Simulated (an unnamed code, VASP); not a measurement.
This is a calculation of SiTe for VASP 6.6.1.

File POSCAR:

```
SiTe
1.0
    3.7143358800      0.0000000000      0.0000000000
   -1.8571679400      3.2167092300      0.0000000000
    0.0000000000      0.0000000000      4.9763725600
Si Te
1 1
Direct
    0.0000000000      0.0000000000      0.5000000000
    0.0000000000      0.0000000000      0.0000000000
```

File INCAR.step1:

```
PREC = Accurate ; ENCUT = 520
EDIFF = 1E-5 ; ISMEAR = -1
SIGMA = 0.05 ; LREAL = F
LASPH = T ; NELM = 60
ALGO = Normal ; ISIF = 2
LWAVE = T ; LCHARG = F
NBANDS = 12 ; GGA = PE
```

INCAR.step2

```
PREC = Accurate ; ENCUT = 520
EDIFF = 1E-6 ; ISMEAR = -1
SIGMA = 0.05 ; LREAL = F
LASPH = T ; NELM = 60
ALGO = Normal ; ISIF = 2
LWAVE = F ; LCHARG = F
GGA = PS ; LHFCALC = T
AEXX = 0.25 ; PRECFOCK = Normal
NBANDS = 12 ; ISTART = 1
```

Contents of KPOINTS:

```
regular mesh
0
Gamma
  4 4 3
```

Potentials or basis: VASP PAW PBE potentials, release 64 (Si, Te).

Run with:

```sh
$ cat potpaw_PBE.64/Si/POTCAR potpaw_PBE.64/Te/POTCAR > POTCAR
$ cp INCAR.step1 INCAR
$ mpirun -np 1 vasp_std > vasp.out
$ cp INCAR.step2 INCAR
$ mpirun -np 1 vasp_std > vasp.out
```

**Question.** Set up the same calculation for the unnamed code. Potentials there: unnamed-code PAW.

**Answer.** As run (the cutoff follows the program's own potentials):

The input input:

```
crystal:
  lattice:
    - [3.71433588, 0.0, 0.0]
    - [-1.85716794, 3.21670923, 0.0]
    - [0.0, 0.0, 4.97637256]
  atoms:
    - { symbol: Si, position: [0.0, 0.0, 0.5] }
    - { symbol: Te, position: [0.0, 0.0, 0.0] }
hamiltonian:
  xc: { exchange: pbesol, correlation: pbesol, exx: { coeff: 0.25 } }
  pseudopotentials: { kind: paw }
kpoints:
  mp_grid: { grid: [4, 4, 3] }
scf:
  occupations: { method: fermi_dirac, width: 0.05 }
output:
  forces: true
  stress: true
  eigenvalues: true
```

Both were run:

|  | VASP | unnamed code | unnamed code less VASP |
| --- | --- | --- | --- |
| gap on the k mesh at the Fermi level (eV) | none | none | - |
| pressure (GPa) | -0.6 | -0.4 | +0.22 |
| largest component of the traceless stress (GPa) | 4.74 | 4.93 | +0.195 |

A gap of «none» marks a metal or a gap that the smearing closes. With one functional, cell and mesh, what is left measures potentials, basis and numerics. The two sets of potentials don't hold the same shells in valence.

Caveats: the k mesh is coarse (spacing up to 0.49 Å⁻¹), so the values aren't converged (VASP); the PAW data sets were made with another functional, which shifts forces and pressure a little (VASP); the k mesh is coarse (spacing up to 0.49 Å⁻¹), so the values aren't converged, least of all with exact exchange (unnamed code); the PAW data sets come from PBE, with cores solved anew for the run's functional, which leaves a small shift of forces and pressure (unnamed code); the thresholds are loose for stress (unnamed code). Spin-orbit coupling is left out, which matters for the levels of Te.

How long it took:

|  | VASP | unnamed code |
| --- | --- | --- |
| wall time | not given | 19 s |
| run on | 1 core | 2 threads |
| processor | AMD EPYC 9R45 (Zen 5) | AMD EPYC 7R13 (Zen 3) |
| GPUs | none | 1 NVIDIA H100 GPU |
| launch command | `mpirun -np 1 vasp_std > vasp.out` | not recorded |

Each run was timed once on a host shared with other jobs, which can slow it. A time includes anything else that the run computed. The unnamed code was a development build.
